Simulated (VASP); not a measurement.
# W2NO2 in VASP: a series of runs

The runs below take W2NO2 through single point, with PBE+D3(BJ).

All numbers are computed with VASP 6.6.1; they aren't measurements. Logs are shortened: lines on timing, memory, paths and dates and some standing lists are left out, and cuts for length are marked.

### 1 Starting point

The cell holds a slab with vacuum, 5 atoms: a = 2.857 Å, b = 2.857 Å, c = 34.000 Å, α = 90.00°, β = 90.00°, γ = 120.00°.

The cell was built by a generator and needn't be a form met in nature.

### 2 Single point, PBE+D3(BJ)

File INCAR:

```
SYSTEM = W2NO2
PREC = Accurate
ENCUT = 520
EDIFF = 1E-7
ISMEAR = 0
SIGMA = 0.1
LREAL = .False.
LASPH = .True.
NELM = 100
ALGO = Fast
ISIF = 2
LWAVE = .False.
LCHARG = .True.
LDIPOL = .True.
IDIPOL = 3
DIPOL = 0.5 0.5 0.500
GGA = PE
IVDW = 12
LELF = .True.
LVHAR = .True.
LVACPOTAV = .True.
NBANDS = 30
```

File KPOINTS:

```
regular mesh
0
Gamma
  15 15 1
  0 0 0
```

File POSCAR:

```
W2NO2
1.0
    2.8574985228      0.0000000000      0.0000000000
   -1.4287492614      2.4746663121      0.0000000000
    0.0000000000      0.0000000000     34.0000000000
W N O
2 1 2
Direct
    0.3333333333      0.6666666667      0.5421842189
    0.6666666667      0.3333333333      0.4578157811
    0.0000000000      0.0000000000      0.5000000000
    0.0000000000      0.0000000000      0.5777383198
    0.0000000000      0.0000000000      0.4222616802
```

Potentials or basis: VASP PAW PBE potentials, release 64 (W_sv, N, O).

The run is started by

```
> cat potpaw_PBE.64/W_sv/POTCAR potpaw_PBE.64/N/POTCAR potpaw_PBE.64/O/POTCAR > POTCAR
> mpirun -np 1 vasp_std > vasp.out
```

OUTCAR:

```text
SYSTEM = W2NO2
   PREC = Accurate
   ENCUT = 520
   EDIFF = 1E-7
   ISMEAR = 0
   LREAL = .False.
   LASPH = .True.
   NELM = 100
   ISIF = 2
   GGA = PE
   IVDW = 12
 IVDW          = 12

 ion  position               nearest neighbor table
   1  0.333  0.667  0.542-   4 2.05   4 2.05   4 2.05   3 2.19   3 2.19   3 2.19   2 3.31   2 3.31
                             2 3.31
   2  0.667  0.333  0.458-   5 2.05   5 2.05   5 2.05   3 2.19   3 2.19   3 2.19   1 3.31   1 3.31
                             1 3.31
   3  0.000  0.000  0.500-   1 2.19   2 2.19   2 2.19   1 2.19   2 2.19   1 2.19
   4  0.000  0.000  0.578-   1 2.05   1 2.05   1 2.05
   5  0.000  0.000  0.422-   2 2.05   2 2.05   2 2.05

  LATTYP: Found a hexagonal cell.
 ALAT       =     2.8574985228
 C/A-ratio  =    11.8985188369

  Lattice vectors:

 A1 = (   2.8574985228,   0.0000000000,   0.0000000000)
 A2 = (  -1.4287492614,   2.4746663121,   0.0000000000)
 A3 = (   0.0000000000,   0.0000000000,  34.0000000000)

Analysis of symmetry for initial positions (statically):
=====================================================================
 Subroutine PRICEL returns:
 Original cell was already a primitive cell.

 Routine SETGRP: Setting up the symmetry group for a
 hexagonal supercell.

 Subroutine GETGRP returns: Found 12 space group operations
 (whereof 12 operations were pure point group operations)
 out of a pool of 24 trial point group operations.

The static configuration has the point symmetry D_3d.

Analysis of symmetry for dynamics (positions and initial velocities):
=====================================================================
 Subroutine PRICEL returns:
 Original cell was already a primitive cell.

 Routine SETGRP: Setting up the symmetry group for a
 hexagonal supercell.

 Subroutine GETGRP returns: Found 12 space group operations
 (whereof 12 operations were pure point group operations)
 out of a pool of 24 trial point group operations.

The dynamic configuration has the point symmetry D_3d.

 Subroutine INISYM returns: Found 12 space group operations
 (whereof 12 operations are pure point group operations),
 and found     1 'primitive' translations

----------------------------------------------------------------------------------------

                                     Primitive cell

  volume of cell :     240.4261

  direct lattice vectors                    reciprocal lattice vectors
     2.857498523  0.000000000  0.000000000     0.349956436  0.202047443  0.000000000
    -1.428749261  2.474666312  0.000000000     0.000000000  0.404094885  0.000000000
     0.000000000  0.000000000 34.000000000     0.000000000  0.000000000  0.029411765

  length of vectors
     2.857498523  2.857498523 34.000000000     0.404094885  0.404094885  0.029411765

  position of ions in fractional coordinates (direct lattice)
     0.333333333  0.666666667  0.542184219
     0.666666667  0.333333333  0.457815781
     0.000000000  0.000000000  0.500000000
     0.000000000  0.000000000  0.577738320
     0.000000000  0.000000000  0.422261680

  ion indices of the primitive-cell ions
   primitive index   ion index
                 1           1
                 2           2
                 3           3
                 4           4
                 5           5

----------------------------------------------------------------------------------------

 KPOINTS: regular mesh

Automatic generation of k-mesh.
 Grid dimensions read from file:
 generate k-points for:   15   15    1

 Generating k-lattice:

  Cartesian coordinates                     Fractional coordinates (reciprocal lattice)
     0.023330429  0.013469830  0.000000000     0.066666667  0.000000000  0.000000000
     0.000000000  0.026939659  0.000000000     0.000000000  0.066666667  0.000000000
     0.000000000  0.000000000  0.029411765     0.000000000  0.000000000  1.000000000

  Length of vectors
     0.026939659  0.026939659  0.029411765

  Shift w.r.t. Gamma in fractional coordinates (k-lattice)
     0.000000000  0.000000000  0.000000000

 Subroutine IBZKPT returns following result:
 ===========================================

 Found     27 irreducible k-points:

 Following reciprocal coordinates:
            Coordinates               Weight
  0.000000  0.000000  0.000000      1.000000
  0.066667  0.000000  0.000000      6.000000
  0.133333  0.000000  0.000000      6.000000
  0.200000 -0.000000  0.000000      6.000000
  0.266667  0.000000  0.000000      6.000000
  0.333333 -0.000000  0.000000      6.000000
[... 16 lines left out ...]
  0.333333  0.200000  0.000000     12.000000
  0.400000  0.200000  0.000000      6.000000
 [... further k-points ...]
   k-points           NKPTS =     27   k-points in BZ     NKDIM =     27   number of bands    NBANDS=     30
   number of dos      NEDOS =    301   number of ions     NIONS =      5
   total plane-waves  NPLWV = 147456
   dimension x,y,z NGX =    24 NGY =   24 NGZ =  256
   dimension x,y,z NGXF=    48 NGYF=   48 NGZF=  512
   ions per type =               2   1   2
   NGX,Y,Z   is equivalent  to a cutoff of  13.96, 13.96, 12.52 a.u.
   NGXF,Y,Z  is equivalent  to a cutoff of  27.93, 27.93, 25.03 a.u.
 SYSTEM =  W2NO2
   PREC   = accura    normal or accurate (medium, high low for compatibility)
   ISTART =      0    job   : 0-new  1-cont  2-samecut
   ICHARG =      2    charge: 1-file 2-atom 10-const
   ISPIN  =      1    spin polarized calculation?
   LNONCOLLINEAR =      F non collinear calculations
   LSORBIT =      F    spin-orbit coupling
   LASPH  =      T    aspherical Exc in radial PAW
   ENCUT  =  520.0 eV  38.22 Ry    6.18 a.u.   5.31  5.31 63.22*2*pi/ulx,y,z
   NELM   =    100;   NELMIN=  2; NELMDL= -5     # of ELM steps
   EDIFF  = 0.1E-06   stopping-criterion for ELM
   LREAL  =      F    real-space projection
   EDIFFG = 0.1E-05   stopping-criterion for IOM
   NSW    =      0    number of steps for IOM
   IBRION =     -1    ionic relax: 0-MD 1-quasi-New 2-CG
   NFREE  =      0    steps in history (QN), initial steepest desc. (CG)
   ISIF   =      2    stress and relaxation
   ISYM   =      2    0-nonsym 1-usesym 2-fastsym
   POTIM  = 0.5000    time-step for ionic-motion
   TEBEG  =    0.0;   TEEND  =   0.0 temperature during run
   PSTRESS=    0.0 pullay stress
   NELECT =      45.0000    total number of electrons
   NUPDOWN=      -1.0000    fix difference up-down
   EMIN   =  10.00;   EMAX   =-10.00  energy-range for DOS
   EFERMI =   0.00;   METHOD = LEGACY
   ISMEAR =     0;   SIGMA  =   0.10  broadening in eV -4-tet -1-fermi 0-gaus
   EFERMI_NEDOS =   21; number of points for ismear=-14 and -15
   IALGO  =     68    algorithm
   IMIX   =      4    mixing-type and parameters
     AMIX     =   0.40;   BMIX     =  1.00
     AMIX_MAG =   1.60;   BMIX_MAG =  1.00
  volume/ion in A,a.u.               =      48.09       324.50
  Fermi-wavevector in a.u.,A,eV,Ry     =   0.936451  1.769636 11.931504  0.876941
  Thomas-Fermi vector in A             =   2.063462
   LORBIT       =      0    0 simple, 1 ext, 2 COOP (PROOUT), +10 PAW based schemes
   GGA     = PE    functional components
   LHFCALC =     F    Hartree Fock is set to
   AEXX    =    0.0000 exact exchange contribution
   IVDW    =    12    specifies the selected vdW correction
   LEPSILON=     F    determine dielectric tensor
   LRPA    =     F    only Hartree local field effects (RPA)
 non-spin polarized calculation
 RMM-DIIS sequential band-by-band and
 Gauss-broadening in eV      SIGMA  =   0.10
  energy-cutoff  :      520.00
  volume of cell :      240.43
 maximum number of plane-waves:      6523
 NGX is ok and might be reduce to    24
   NGX = 11   NGY = 11   NGZ =127

 dipolmoment           0.000000      0.000000     -0.000000 electrons x Angstroem

 number of electron      44.9999998 magnetization

 dipolmoment           0.000000      0.000000      0.000000 electrons x Angstroem

 Free energy of the ion-electron system (eV)
  ---------------------------------------------------
  ext. energy  EPLUGINS =         0.00000000
  ---------------------------------------------------
  free energy    TOTEN  =       -49.44517063 eV

  energy without entropy =      -49.43457308  energy(sigma->0) =      -49.43987185

 E-fermi :  -1.6953     XC(G=0):  -3.1212

 val. band max:       -1.8039784246   @ k =   0.2000  -0.0000   0.0000
 cond. band min:      -1.6870213785   @ k =   0.2667   0.0667   0.0000
 fundamental gap:      0.1169570462
 Fermi energy:        -1.6952600724

 k-point     1 :       0.0000    0.0000    0.0000
  band No.  band energies     occupation
      1     -78.0332      2.00000
      2     -78.0253      2.00000
      3     -42.5869      2.00000
      4     -42.3832      2.00000
      5     -41.8089      2.00000
      6     -41.8089      2.00000
[... 22 lines left out ...]
     29      -0.4088      0.00000
     30       1.5967      0.00000

 k-point     2 :       0.0667    0.0000    0.0000
  band No.  band energies     occupation
      1     -78.0300      2.00000
      2     -78.0223      2.00000
      3     -42.5763      2.00000
      4     -42.3772      2.00000
      5     -41.8539      2.00000
      6     -41.8454      2.00000
[... 22 lines left out ...]
     29      -0.2191      0.00000
     30       1.7415      0.00000

 k-point     3 :       0.1333    0.0000    0.0000
  band No.  band energies     occupation
      1     -78.0209      2.00000
      2     -78.0136      2.00000
      3     -42.5459      2.00000
      4     -42.3611      2.00000
      5     -41.9806      2.00000
      6     -41.9696      2.00000
[... 682 lines left out ...]
     29       1.9127      0.00000
     30       2.3615      0.00000

 k-point    24 :       0.4000    0.2000    0.0000
  band No.  band energies     occupation
      1     -77.9510      2.00000
      2     -77.9494      2.00000
      3     -42.6927      2.00000
      4     -42.6608      2.00000
      5     -42.2868      2.00000
      6     -42.2769      2.00000
[... 22 lines left out ...]
     29       2.0548      0.00000
     30       2.4576      0.00000

 [... further k-points ...]

------------------------ aborting loop because EDIFF is reached ----------------------------------------

 Edisp (eV)   -1.27167

 E8    (eV) :    -0.5831

  FORCE on cell =-STRESS in cart. coord.  units (eV):
  Direction    XX          YY          ZZ          XY          YZ          ZX
  --------------------------------------------------------------------------------------
  -------------------------------------------------------------------------------------
  Total       0.71765     0.71765     0.65188     0.00000    -0.00000     0.00000
  in kB       4.78235     4.78235     4.34409     0.00000    -0.00000     0.00000
  external pressure =        4.64 kB  Pullay stress =        0.00 kB

 VOLUME and BASIS-vectors are now :
 -----------------------------------------------------------------------------
  energy-cutoff  :      520.00
  volume of cell :      240.43
      direct lattice vectors                 reciprocal lattice vectors
     2.857498523  0.000000000  0.000000000     0.349956436  0.202047443  0.000000000
    -1.428749261  2.474666312  0.000000000     0.000000000  0.404094885  0.000000000
     0.000000000  0.000000000 34.000000000     0.000000000  0.000000000  0.029411765

 POSITION                                       TOTAL-FORCE (eV/Angst)
 -----------------------------------------------------------------------------------
     -0.00000      1.64978     18.43426        -0.000000      0.000000     -0.097332
      1.42875      0.82489     15.56574         0.000000     -0.000000      0.097332
      0.00000      0.00000     17.00000        -0.000000      0.000000      0.000000
      0.00000      0.00000     19.64310        -0.000000     -0.000000      0.190614
      0.00000      0.00000     14.35690         0.000000      0.000000     -0.190614
 -----------------------------------------------------------------------------------
    total drift:                               -0.000000      0.000000      0.000000

  FREE ENERGIE OF THE ION-ELECTRON SYSTEM (eV)
  ---------------------------------------------------
  free  energy   TOTEN  =       -50.7168374071 eV

  energy  without entropy=      -50.7062398630  energy(sigma->0) =      -50.71153864

 vacuum level on the upper side and lower side of the slab         3.433         3.433
```

Run time: 3.4 min. Hardware: 1 thread of AMD EPYC 9R45 (Zen 5), shared host; peak memory 0.46 GiB.

What came out:

```
Free energy                     : -50.7168 eV
Largest force                   : 0.191 eV/Å
Band gap on the k mesh          : none (metal or under the smearing width)
Dispersion energy per atom      : -0.254 eV
Work function of the upper face : 5.13 eV
Work function of the lower face : 5.13 eV
```

Forces on the atoms (eV/Å):
```
W    0.000  0.000 -0.097
W    0.000  0.000  0.097
N    0.000  0.000  0.000
O    0.000  0.000  0.191
O    0.000  0.000 -0.191
```

Levels at points of the mesh, in eV from the Fermi level:
| k point | band 18 | band 19 | band 20 | band 21 | band 22 | band 23 | band 24 | band 25 | band 26 | band 27 |
| --- | --- | --- | --- | --- | --- | --- | --- | --- | --- | --- |
| (0.00, 0.00, 0.00) | -5.55 | -5.55 | -4.91 | -2.05 | -1.51 | -1.51 | -1.14 | 0.98 | 0.98 | 1.16 |

Caveat: an odd number of electrons without spin polarisation forces a metal; a magnetic or distorted state may lie lower. Spin-orbit coupling is left out, which matters for the levels of W.

### 3 Single point, PBE+D3(BJ)

File INCAR:

```
SYSTEM = W2NO2
ALGO = Fast ; DIPOL = 0.5 0.5 0.500
EDIFF = 1E-6 ; ENCUT = 520
GGA = PE ; IDIPOL = 3
ISIF = 2 ; ISMEAR = 0
IVDW = 12 ; LASPH = .TRUE.
LCHARG = .FALSE. ; LDIPOL = .TRUE.
LREAL = .FALSE. ; LWAVE = .FALSE.
NBANDS = 30 ; NELM = 100
PREC = Accurate ; SIGMA = 0.1
```

File KPOINTS:

```
k-points
0
G
  15 15 1
  0 0 0
```

File POSCAR:

```
W2NO2
1.0
    2.8562759698      0.0000000000      0.0000000000
   -1.4281379849      2.4736075501      0.0000000000
    0.0000000000      0.0000000000     34.0000000000
W N O
2 1 2
Direct
    0.3333333333      0.6666666667      0.5422817452
    0.6666666667      0.3333333333      0.4577182548
    0.0000000000      0.0000000000      0.5000000000
    0.0000000000      0.0000000000      0.5778652411
    0.0000000000      0.0000000000      0.4221347589
```

Potentials or basis: VASP PAW PBE potentials, release 64 (W_sv, N, O).

The run is started by

```
> cat potpaw_PBE.64/W_sv/POTCAR potpaw_PBE.64/N/POTCAR potpaw_PBE.64/O/POTCAR > POTCAR
> mpirun -np 1 vasp_std > vasp.out
```

It took 3 min on 1 thread of AMD EPYC 9R45 (Zen 5), shared host; peak memory 0.46 GiB.

The run converged. Its results:

```
Free energy                : -50.7170 eV
Largest force              : 0.182 eV/Å
Band gap on the k mesh     : none (metal or under the smearing width)
Dispersion energy per atom : -0.254 eV
```

Forces in eV/Å, atoms in the order of the input:
```
W    0.000  0.000 -0.146
W    0.000  0.000  0.146
N    0.000  0.000  0.000
O    0.000  0.000  0.182
O    0.000  0.000 -0.182
```

Levels at points of the mesh, in eV from the Fermi level:
```csv
k point,band 20,band 21,band 22,band 23,band 24,band 25
"(0.00, 0.00, 0.00)",-4.91,-2.06,-1.50,-1.50,-1.15,0.99
```

Caveat: an odd number of electrons without spin polarisation forces a metal; a magnetic or distorted state may lie lower. The run has no spin-orbit coupling, so splittings on W are missing.

(Part 1 of 2 ends here.)
